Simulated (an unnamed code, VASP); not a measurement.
# Cross-check of HfO2 between VASP and the unnamed code

One calculation is typed for both programs; each brings its own data sets. How far apart do they land? Of the first pair: The structure shown is the start of the unnamed-code relaxation below; VASP solves that cell, so the two are compared at the walk's first step.

Main program and level: unnamed code; plane waves, with VASP 6.6.1 beside it; PBE.

### 1. The starting structure

The cell holds 36 atoms: 12 Hf and 24 O. Its edges and angles: a = 7.633 Å, b = 7.633 Å, c = 7.633 Å, α = 90.0°, β = 90.0°, γ = 90.0°.

### 2. The unnamed code: relaxation, PBE

The unnamed code runs on its PAW soft_1 files.

The two programs are compared at the cell with which this relaxation starts, whose forces are those of its first step.

File input.yaml:

```yaml
crystal:
  lattice:
    - [7.6329342584, 0.0, 0.0]
    - [0.0, 7.6329342584, 0.0]
    - [0.0, 0.0, 7.6329342584]
  atoms:
    - { symbol: Hf, position: [0.517607, 0.947468, 0.728324] }
    - { symbol: Hf, position: [0.337314, 0.624266, 0.942181] }
    - { symbol: Hf, position: [0.010306, 0.459169, 0.148121] }
    - { symbol: Hf, position: [0.234307, 0.836532, 0.363034] }
    - { symbol: Hf, position: [0.951271, 0.719876, 0.684884] }
    - { symbol: Hf, position: [0.730932, 0.877053, 0.105728] }
    - { symbol: Hf, position: [0.869859, 0.101823, 0.484003] }
    - { symbol: Hf, position: [0.468079, 0.219808, 0.202243] }
    - { symbol: Hf, position: [0.070846, 0.084533, 0.944159] }
    - { symbol: Hf, position: [0.231948, 0.349239, 0.531866] }
    - { symbol: Hf, position: [0.658041, 0.352264, 0.839422] }
    - { symbol: Hf, position: [0.603099, 0.639226, 0.429261] }
    - { symbol: O, position: [0.58005, 0.744906, 0.899652] }
    - { symbol: O, position: [0.559996, 0.10697, 0.958001] }
    - { symbol: O, position: [0.217901, 0.261109, 0.080252] }
    - { symbol: O, position: [0.459853, 0.408802, 0.394986] }
    - { symbol: O, position: [0.872581, 0.916134, 0.870209] }
    - { symbol: O, position: [0.527916, 0.443686, 0.054619] }
    - { symbol: O, position: [0.126557, 0.600065, 0.530257] }
    - { symbol: O, position: [0.707086, 0.097476, 0.266767] }
    - { symbol: O, position: [0.757117, 0.530528, 0.642995] }
    - { symbol: O, position: [0.320636, 0.107127, 0.409141] }
    - { symbol: O, position: [0.017876, 0.948317, 0.194037] }
    - { symbol: O, position: [0.016035, 0.3101, 0.369033] }
    - { symbol: O, position: [0.047194, 0.220234, 0.700996] }
    - { symbol: O, position: [0.497573, 0.812626, 0.241164] }
    - { symbol: O, position: [0.394872, 0.430763, 0.748955] }
    - { symbol: O, position: [0.270631, 0.894825, 0.867388] }
    - { symbol: O, position: [0.056888, 0.589703, 0.889139] }
    - { symbol: O, position: [0.866747, 0.289926, 0.997316] }
    - { symbol: O, position: [0.730246, 0.852362, 0.556071] }
    - { symbol: O, position: [0.054584, 0.924746, 0.549222] }
    - { symbol: O, position: [0.811027, 0.636924, 0.240958] }
    - { symbol: O, position: [0.210127, 0.627521, 0.192209] }
    - { symbol: O, position: [0.651743, 0.168408, 0.634141] }
    - { symbol: O, position: [0.406197, 0.770305, 0.562619] }
  symmetry: { detect: false }
kpoints:
  mp_grid: { grid: [2, 2, 2] }
scf:
  occupations: { method: fermi_dirac, width: 0.05 }
hamiltonian:
  xc: pbe
  pseudopotentials: { kind: paw, paw: { folder: soft_1 } }
output:
  forces: true
  stress: true
relax:
  f_tol: 0.04
  max_steps: 150
  escape_saddle: false
  cell: { stress_tol: 0.4, fix: [] }
```

Command:

```sh
> dft run input.yaml --threads 4 --pin off --max-ram 16384MiB --backend cpu --events-out ev --progress --plain --runs-dir out
```

Numbers of over 12 decimals in the logs are rounded to 6 here.

Output:

```text
Engine: dft, aarch64-unknown-linux-gnu
Pseudopotentials: kind: paw
Pseudopotential: Hf, paw, valence charge 26, recommended cutoff 420 eV (normal), soft_1/Hf.paw
Pseudopotential: O, paw, valence charge 6, recommended cutoff 420 eV (normal), soft_1/O.paw
Functional definition: PBE
  parameter kappa = 0.804
  parameter beta = 0.066725
  exchange = pbe_x(kappa = kappa, mu = beta*pi^2/3)
  correlation = pbe_c(beta = beta)
Crystal: 36 atoms, lattice volume = 444.708 Å³
Basis set: ecut = 420 eV, 8709 PW (Γ), exchange–correlation on 108×108×108 points (8 copies of the dense FFT grid, shifted against one another)
Bands: 274, of which v1, the nominal top of the filled ones, is band 228 counted from 1 (227 counted from 0)
Symmetry: 1 space group operations
k-points: 8
Non-local potential: Hf, projectors of the file, l = 0: 3, l = 1: 2, l = 2: 2, l = 3: 3
Non-local potential: O, projectors of the file, l = 0: 2, l = 1: 2, l = 2: 1
PAW form: soft (Blöchl's): semilocal exchange-correlation on the pseudo side does not see the compensation charge
PAW one-centre angular grid: Hf, 590 points (default); XC on 64 Gauss nodes
PAW one-centre angular grid: O, 110 points (default); XC on 64 Gauss nodes
Initial density: superposition of atomic densities (chi_scale 0.1, normalization cell, long waves kept (reshape's long-wave potential 0.07 eV rms))
Initial wavefunctions: pseudopotential atomic-orbital guess
Functional: x = pbe(κ = 0.804, μ = 0.219515), c = pbe(β = 0.066725)
SCF iter   1: F=—  HF=-202351.637916 eV  |F-HF|=—  |Δ(HF+E_count)|=         —  Δρ=8.68e-2  dr2=2.80e1  ethr=3.10e-3  ⟨swp⟩=5.0  Hψ=6506  notcnv=0  defer=119
preconditioner: auto → Resta (q_TF=auto, 2.740 Å⁻¹)  ε∞=4.8  [insulator: Δε(μ)=2.863 eV  Ē_g=18.757 eV  σ=0.050 eV  W_gap=1.00  n_scr=170 (ndim 8)  ℏωp=36.6 eV  f_vac=0.007  D(μ)=0.00/eV (n_scr^D=0)  ε∞_Penn≈4.8]
SCF iter   2: F=—  HF=-202345.574152 eV  |F-HF|=—  |Δ(HF+E_count)|=    6.06e0  Δρ=4.14e-2  dr2=7.22e0  ethr=3.10e-3  ⟨swp⟩=2.4  Hψ=4297  notcnv=0  defer=328
SCF iter   3: F=—  HF=-202343.982909 eV  |F-HF|=—  |Δ(HF+E_count)|=    1.59e0  Δρ=1.44e-2  dr2=1.10e0  ethr=1.58e-3  ⟨swp⟩=2.1  Hψ=3153  notcnv=0  defer=328
SCF iter   4: F=—  HF=-202343.340271 eV  |F-HF|=—  |Δ(HF+E_count)|=   6.43e-1  Δρ=7.05e-3  dr2=1.97e-1  ethr=2.42e-4  ⟨swp⟩=3.1  Hψ=3766  notcnv=0  defer=328
SCF iter   5: F=—  HF=-202343.440158 eV  |F-HF|=—  |Δ(HF+E_count)|=   9.99e-2  Δρ=2.18e-3  dr2=2.78e-2  ethr=4.33e-5  ⟨swp⟩=2.0  Hψ=3588  notcnv=0  defer=328
SCF iter   6: F=—  HF=-202343.443381 eV  |F-HF|=—  |Δ(HF+E_count)|=   3.22e-3  Δρ=6.21e-4  dr2=2.08e-3  ethr=6.10e-6  ⟨swp⟩=2.2  Hψ=3755  notcnv=0  defer=327
SCF iter   7: F=—  HF=-202343.446472 eV  |F-HF|=—  |Δ(HF+E_count)|=   3.09e-3  Δρ=3.55e-4  dr2=4.94e-4  ethr=4.57e-7  ⟨swp⟩=2.2  Hψ=3691  notcnv=0  defer=327
SCF iter   8: F=—  HF=-202343.446255 eV  |F-HF|=—  |Δ(HF+E_count)|=   2.16e-4  Δρ=1.82e-4  dr2=1.31e-4  ethr=1.08e-7  ⟨swp⟩=3.0  Hψ=4207  notcnv=0  defer=327
SCF iter   9: F=—  HF=-202343.446342 eV  |F-HF|=—  |Δ(HF+E_count)|=   8.65e-5  Δρ=5.20e-5  dr2=1.67e-5  ethr=2.87e-8  ⟨swp⟩=2.1  Hψ=3690  notcnv=0  defer=327
SCF iter  10: F=—  HF=-202343.447060 eV  |F-HF|=—  |Δ(HF+E_count)|=   7.18e-4  Δρ=1.81e-5  dr2=1.61e-6  ethr=3.66e-9  ⟨swp⟩=2.0  Hψ=3772  notcnv=0  defer=327
SCF iter  11: F=—  HF=-202343.447061 eV  |F-HF|=—  |Δ(HF+E_count)|=   1.19e-6  Δρ=7.91e-6  dr2=2.73e-7  ethr=3.53e-10  ⟨swp⟩=2.2  Hψ=3691  notcnv=0  defer=327
SCF iter  12: F=-202343.447061 eV  HF=-202343.447061 eV  |F-HF|=3.03e-8  |Δ(HF+E_count)|=   2.06e-8  Δρ=3.28e-6  dr2=5.64e-8  ethr=2.19e-11  ⟨swp⟩=6.5  Hψ=10028  notcnv=0
SCF 1 converged in 12 iterations: F = -202343.447061 eV  dr2 = 5.64e-8
  greatest PAW one-centre occupation: 0.999 electrons in one spin orbital (limit 2), on the Hf atom at site 3 (counted from 0), in its partial waves of l = 0
relax step   1: F+E_penalty+E_count = -202343.44706088 eV  Δ(F+E_penalty+E_count) = +0.000e0 eV  max|allowed force component| = 2.152e0 eV/Å  Δτ_max = 0.0000 Å  P = -2.571 GPa  Ω = 444.708 Å³  (12 SCF iters, dr2 threshold 1.00e-7 eV, accepted)
[...]
relax step  17: F+E_penalty+E_count = -202345.77119099 eV  Δ(F+E_penalty+E_count) = -2.243e-3 eV  max|allowed force component| = 1.342e-2 eV/Å  Δτ_max = 0.0138 Å  P = +0.013 GPa  Ω = 435.332 Å³  energy of the carried Pulay correction = -8.048e-4 eV  (7 SCF iters, dr2 threshold 7.84e-7 eV, accepted)
[...]
relax step  18: F+E_penalty+E_count = -202345.77340125 eV  Δ(F+E_penalty+E_count) = -2.210e-3 eV  max|allowed force component| = 1.344e-2 eV/Å  Δτ_max = 0.0000 Å  P = +0.017 GPa  Ω = 435.332 Å³  stress off target by 4.53e-2 GPa  SCF on the basis re-selected at this cell (its energy is not comparable with the rows above)  (4 SCF iters)
basis re-selected at this cell: Δ(F+E_penalty+E_count) = -2.210e-3 eV, ΔP = +0.004 GPa vs the last step (what re-selecting the basis moved, of the pressure what is left beyond the Pulay correction that the steps carried, after the strain that the cell walked since its last selection, with what the two solves' SCF thresholds leave and, on support functions, any second-order correction that the steps lacked; it is no m [...]
SCF converged after 4 iterations
Free energy (F): -202345.773401 eV
Harris-Foulkes:  -202345.773401 eV  (|F-HF|=5.40e-8)
Internal energy: -202345.773401 eV  (E = F + TS)
E sigma→0 (E₀):  -202345.773401 eV
Fermi energy:    14.267257 eV
--- Per-component energies (eV) ---
  E_band       = -896.542339
  E_kinetic    = 8897.553731
  E_local      = -90522.575672  (includes V_loc(G=0)·N_el)
  E_nonlocal   = 2021.519417
  E_hartree    = 42871.941684
  E_xc         = -4910.647245
  E_vxc        = -5242.605008  (∫ρ·V_xc dr)
  E_paw        = -96301.652612  (= ΣΔE_a)
  E_vpaw       = -1794.340699  (= ΣTr[D̂ρ^β])
  E_aug_tail   = 0.019052  (compensation charges beyond the density's cutoff)
  E_ewald      = -64401.931755
  E_smearing   = -0.000000  (= −TS)
  E_closure    = 0.000000  (closes the sum)
  Σ components = -202345.773401   (vs F -202345.773401, Δ=0.00e0)
--- Forces (eV/Å), atoms counted from 1 ---
  atom   1  Hf    -0.00366147    -0.00252589    -0.00550788
  atom   2  Hf    -0.00700282     0.00784992    -0.00475421
  atom   3  Hf    -0.00186110     0.00070465     0.00941798
  atom   4  Hf     0.01138263     0.00623382     0.00163644
  atom   5  Hf    -0.01343926    -0.00524897    -0.00146353
  atom   6  Hf     0.00806961    -0.00611381     0.00338115
  atom   7  Hf     0.00286591     0.00802281    -0.00399595
  atom   8  Hf    -0.00955629    -0.00510140     0.01056737
  atom   9  Hf     0.00152497    -0.00281510    -0.00915660
  atom  10  Hf    -0.00321890    -0.00693979     0.00304965
  atom  11  Hf     0.00946750     0.00597855    -0.01007918
  atom  12  Hf     0.00474330     0.00202457     0.00744538
  atom  13  O      0.00049439     0.00340009    -0.00148413
  atom  14  O     -0.00066279     0.00284780    -0.00142792
  atom  15  O     -0.00220996    -0.00006197    -0.00023428
  atom  16  O      0.00016005    -0.00141275    -0.00127028
  atom  17  O      0.00825888     0.00215819     0.00002237
  atom  18  O      0.00034022    -0.00203730     0.00030588
  atom  19  O      0.00399870    -0.00095446    -0.00393942
  atom  20  O      0.00182705    -0.00039687    -0.00386065
  atom  21  O      0.00282622     0.00337934     0.00616974
  atom  22  O     -0.00285595    -0.00443001    -0.00560261
  atom  23  O     -0.00111598    -0.00288148     0.00684799
  atom  24  O     -0.00613197    -0.00356519    -0.00527564
[...]
atom  29  O      0.00135485     0.00276087    -0.00588421
  atom  30  O      0.00262462     0.00120421     0.00102158
  atom  31  O     -0.00602749    -0.00840769    -0.00142408
  atom  32  O     -0.00404474     0.00137229     0.00374671
  atom  33  O     -0.00001143    -0.00090929     0.00021579
  atom  34  O     -0.00779983    -0.00307456    -0.00042526
  atom  35  O     -0.00077423     0.00100380     0.00140361
  atom  36  O      0.00629413     0.00807408     0.00016404
  max |Σ_I F_I| component: 3.80e-5 eV/Å
--- Stress (GPa, compression-positive) ---
        0.006082      -0.009493       0.006720
       -0.009493       0.003306       0.013903
        0.006720       0.013903       0.040349
  P = ⅓ Tr σ = 0.0166 GPa (0.166 kbar)
--- Relaxed structure (16 steps of the walk, 14 accepted, 2 SCFs on fresh bases) ---
  F+E_penalty+E_count = -202345.77340125 eV   max|allowed force component| = 1.344e-2 eV/Å   (the final SCF, on the basis selected at the relaxed cell)
  cell:  # Å, volume = 435.3319 Å³
    - [7.664760, 0.190831, -0.169788]
    - [0.190831, 7.269300, -0.301909]
    - [-0.169788, -0.301909, 7.834276]
  atoms:
    - { symbol: Hf, position: [0.540686, 0.899421, 0.724810] }
    - { symbol: Hf, position: [0.339148, 0.649181, 0.980237] }
    - { symbol: Hf, position: [0.011321, 0.466059, 0.152461] }
    - { symbol: Hf, position: [0.172344, 0.872447, 0.371595] }
    - { symbol: Hf, position: [0.930192, 0.677827, 0.698011] }
    - { symbol: Hf, position: [0.763349, 0.901078, 0.089396] }
    - { symbol: Hf, position: [0.852373, 0.186188, 0.515270] }
    - { symbol: Hf, position: [0.459911, 0.200672, 0.210122] }
    - { symbol: Hf, position: [0.091176, 0.084220, 0.917174] }
    - { symbol: Hf, position: [0.250150, 0.364057, 0.554382] }
    - { symbol: Hf, position: [0.642607, 0.349598, 0.859506] }
    - { symbol: Hf, position: [0.561816, 0.650856, 0.344824] }
    - { symbol: O, position: [0.621942, 0.704002, 0.892896] }
    - { symbol: O, position: [0.572873, 0.097529, 0.968463] }
    - { symbol: O, position: [0.222723, 0.264505, 0.076136] }
    - { symbol: O, position: [0.474069, 0.407419, 0.415439] }
    - { symbol: O, position: [0.871803, 0.923550, 0.847425] }
    - { symbol: O, position: [0.529641, 0.452734, 0.101185] }
    - { symbol: O, position: [0.129463, 0.616383, 0.551318] }
    - { symbol: O, position: [0.710498, 0.103743, 0.291880] }
    - { symbol: O, position: [0.808773, 0.429125, 0.681388] }
    - { symbol: O, position: [0.293722, 0.121168, 0.388229] }
    - { symbol: O, position: [0.031677, 0.950622, 0.147015] }
    - { symbol: O, position: [-0.000435397, 0.338567, 0.375087] }
    - { symbol: O, position: [0.102885, 0.211696, 0.694526] }
    - { symbol: O, position: [0.480526, 0.846281, 0.176759] }
    - { symbol: O, position: [0.392008, 0.446501, 0.777763] }
    - { symbol: O, position: [0.292430, 0.888391, 0.851499] }
    - { symbol: O, position: [0.070824, 0.599645, 0.922591] }
    - { symbol: O, position: [0.879781, 0.285764, 0.993484] }
    - { symbol: O, position: [0.705099, 0.740706, 0.557339] }
    - { symbol: O, position: [-0.026928, 0.933838, 0.518302] }
    - { symbol: O, position: [0.810075, 0.661888, 0.218136] }
    - { symbol: O, position: [0.230685, 0.626723, 0.222198] }
    - { symbol: O, position: [0.628440, 0.142862, 0.654198] }
    - { symbol: O, position: [0.397395, 0.809574, 0.512310] }
```

Wall time 8.9 min (4 threads of Arm Neoverse V1, shared host); peak memory 2.6 GiB.

In the SCF lines HF is the Harris–Foulkes energy and dr2 the Hartree energy of the density residual, in eV; the loop may stop once dr2 is under the threshold and the program's other checks hold. Hψ counts applications of the Hamiltonian.

### 3. VASP: single point, PBE, start cell, pair 1

The same cell, functional, mesh and smearing now go to VASP, with its own data sets.

Lines of VASP's logs that name or quote its potential files are left out.

File INCAR:

```
SYSTEM = HfO2
PREC = Accurate
ENCUT = 520
EDIFF = 1E-06
NELM = 120
ISMEAR = -1
SIGMA = 0.05
LREAL = Auto
ALGO = Normal
GGA = PE
NBANDS = 160
LASPH = .TRUE.
LORBIT = 11
LWAVE = .FALSE.
LCHARG = .FALSE.
ISIF = 2
GGA_COMPAT = .FALSE.
EFERMI = MIDGAP
KPAR = 4
```

File POSCAR:

```
HfO2
1.0
    7.6329340000      0.0000000000      0.0000000000
    0.0000000000      7.6329340000      0.0000000000
    0.0000000000      0.0000000000      7.6329340000
Hf O
12 24
Direct
    0.5176069910      0.9474680378      0.7283239970
    0.3373140656      0.6242659769      0.9421810800
    0.0103059977      0.4591690430      0.1481210240
    0.2343070175      0.8365320596      0.3630340574
    0.9512710316      0.7198760005      0.6848840826
    0.7309320374      0.8770530441      0.1057280202
    0.8698590870      0.1018229687      0.4840030059
    0.4680789851      0.2198080057      0.2022430693
    0.0708460207      0.0845330249      0.9441590874
    0.2319480294      0.3492389689      0.5318659902
    0.6580410626      0.3522640180      0.8394220361
    0.6030990180      0.6392260172      0.4292610155
    0.5800500830      0.7449060872      0.8996520866
    0.5599960644      0.1069700066      0.9580010780
    0.2179010063      0.2611090309      0.0802519713
    0.4598530526      0.4088020413      0.3949859910
    0.8725809761      0.9161340842      0.8702090179
    0.5279160019      0.4436860059      0.0546189709
    0.1265569701      0.6000650602      0.5302570414
    0.7070860301      0.0974760164      0.2667670125
    0.7571169880      0.5305279726      0.6429950790
    0.3206360752      0.1071269580      0.4091409673
    0.0178759570      0.9483169906      0.1940370505
    0.0160349873      0.3101000218      0.3690330612
    0.0471940410      0.2202340542      0.7009959735
    0.4975730171      0.8126260492      0.2411640137
    0.3948720112      0.4307630591      0.7489549890
    0.2706310575      0.8948249782      0.8673880843
    0.0568879542      0.5897029897      0.8891390912
    0.8667470464      0.2899259970      0.9973159731
    0.7302460627      0.8523620144      0.5560709683
    0.0545839909      0.9247459758      0.5492219637
    0.8110270572      0.6369240190      0.2409580641
    0.2101270625      0.6275210817      0.1922090509
    0.6517429602      0.1684079805      0.6341410786
    0.4061970141      0.7703049705      0.5626190401
```

File KPOINTS:

```
Automatic mesh
0
Gamma
2 2 2
0 0 0
```

PAW data sets: Hf_pv and O (PBE family, release 64).

Command:

```sh
> mpirun -np 4 vasp_std
```

Output:

```text
[banner, memory and clock lines left out]
running    4 mpi-ranks, on    1 nodes
[...]
LDA part: xc-table for (Slater+PW92), standard interpolation
 POSCAR, INCAR and KPOINTS ok, starting setup
[...]
entering main loop
       N       E                     dE             d eps       ncg     rms          rms(c)
DAV:   1     0.183186879530E+04    0.18319E+04   -0.14890E+05  2560   0.164E+03
DAV:   2    -0.286164430306E+03   -0.21180E+04   -0.20493E+04  3120   0.432E+02
DAV:   3    -0.424782099391E+03   -0.13862E+03   -0.13775E+03  2944   0.993E+01
DAV:   4    -0.427602451574E+03   -0.28204E+01   -0.28100E+01  3080   0.148E+01
[...]
DAV:  14    -0.359095776295E+03   -0.68801E-04   -0.11095E-04  2832   0.321E-02    0.223E-02
DAV:  15    -0.359095783497E+03   -0.72022E-05   -0.25364E-05  3112   0.153E-02    0.487E-02
DAV:  16    -0.359095783959E+03   -0.46194E-06   -0.56543E-06  2632   0.763E-03
   1 F= -.35909578E+03 E0= -.35909578E+03  d E =-.182057E-14
```

Hardware: 4 MPI ranks of AMD EPYC 9R14 (Zen 4), shared host.

Parts of OUTCAR (step 3):

```text
  Total      -15.8708961    -14.9643928    -13.4280024     10.5483912      4.9045055      0.0293331
  in kB      -57.1791254    -53.9132064    -48.3779509     38.0033856     17.6697857      0.1056802
  external PRESSURE =     -53.1567609 kB  Pullay stress =       0.0000000 kB

 POSITION                                       TOTAL-FORCE (eV/Angst)
 -----------------------------------------------------------------------------------
      3.95086      7.23196      5.55925         0.712513     -0.405573      0.770871
      2.57470      4.76498      7.19161        -0.182012     -0.352221     -0.102442
      0.07867      3.50481      1.13060        -1.033941      0.083931     -0.071983
      1.78845      6.38519      2.77101        -1.373235      0.380466      0.426919
      7.26099      5.49477      5.22768        -0.584969     -1.065526      0.364760
      5.57916      6.69449      0.80702         0.789347     -0.102943     -0.058296
      6.63958      0.77721      3.69436         0.590482      0.374287      0.244851
      3.57282      1.67778      1.54371        -0.196377      0.191519     -0.366114
      0.54076      0.64523      7.20670         0.564685     -0.201420     -0.665679
      1.77044      2.66572      4.05970        -0.863701      0.185035      2.097762
      5.02278      2.68881      6.40725        -0.352178     -0.005197     -1.170454
      4.60341      4.87917      3.27652         0.908165     -0.586996      0.446753
      4.42748      5.68582      6.86698         0.075645      0.782171     -0.246089
      4.27441      0.81650      7.31236        -0.275280     -0.297137      0.120334
[...]
-----------------------------------------------------------------------------------
    total drift:                                0.000240      0.004746     -0.000419

  FREE ENERGIE OF THE ION-ELECTRON SYSTEM (eV)
  ---------------------------------------------------
  free  energy   TOTEN  =      -359.0957839590 eV

  energy  without entropy=     -359.0957839590  energy(sigma->0) =     -359.09578396

[... 3 further parts left out ...]
[key lines of the parts left out:]
E-fermi :   4.5271
```

The run ends at a pressure of -5.32 GPa, with forces up to 2.3 eV/Å.

### 4. Side by side

Known differences besides the potentials themselves: the data sets hold 456 valence electrons in the unnamed code (on its PAW soft_1 files) and 264 in VASP; the cutoff is 420 eV in the unnamed code and 520 eV in VASP (PREC = Accurate, projectors in real space). Total energies have different zeros and are not compared.

Forces on 9 of the 36 atoms, those with the largest forces and the largest differences (eV/Å; atoms numbered as in POSCAR):

```
atom        unnamed x, y, z            VASP x, y, z
 Hf4   -1.396, 0.407, 0.328    -1.373, 0.380, 0.427
 Hf5  -0.604, -1.118, 0.417   -0.585, -1.066, 0.365
Hf10   -0.835, 0.155, 2.152    -0.864, 0.185, 2.098
Hf11  -0.270, 0.058, -1.212  -0.352, -0.005, -1.170
Hf12   0.923, -0.708, 0.401    0.908, -0.587, 0.447
 O18   -0.160, 0.053, 0.500   -0.184, -0.041, 0.408
 O29   0.797, -0.405, 1.124    0.827, -0.372, 1.131
 O34  0.776, -0.148, -0.885   0.723, -0.134, -0.921
 O36  0.194, -0.111, -0.076   0.272, -0.049, -0.160
```

The forces differ by 46 meV/Å r.m.s., which is 8.8 % of the r.m.s. force of 0.523 eV/Å (both taken over all components).

### 5. The unnamed code: relaxation, PBE

This run makes the geometry at which the two programs are then compared. The cell compared in this pair holds 435.33 Å³, against 444.71 Å³ for the pair before.

The structure compared here is the end of the unnamed-code relaxation.

This is the run of step 2 again, met here at its other cell.

(Part 1 of 2 ends here.)

[Lines on the potential files, build, host, timing and source positions are cut from VASP's logs without a mark.]

[Logs are printed without paths, hosts, clocks, repeated set-up lines and the standing remarks that a program may print on its own settings, such as how far it seeks lower states.]

[Hosts, paths, dates, database ids (printed as entryN), source tags and the programs' standing remarks are cut or masked in the printed files.]

[VASP runs that did not converge can be left out without a line of their own.]
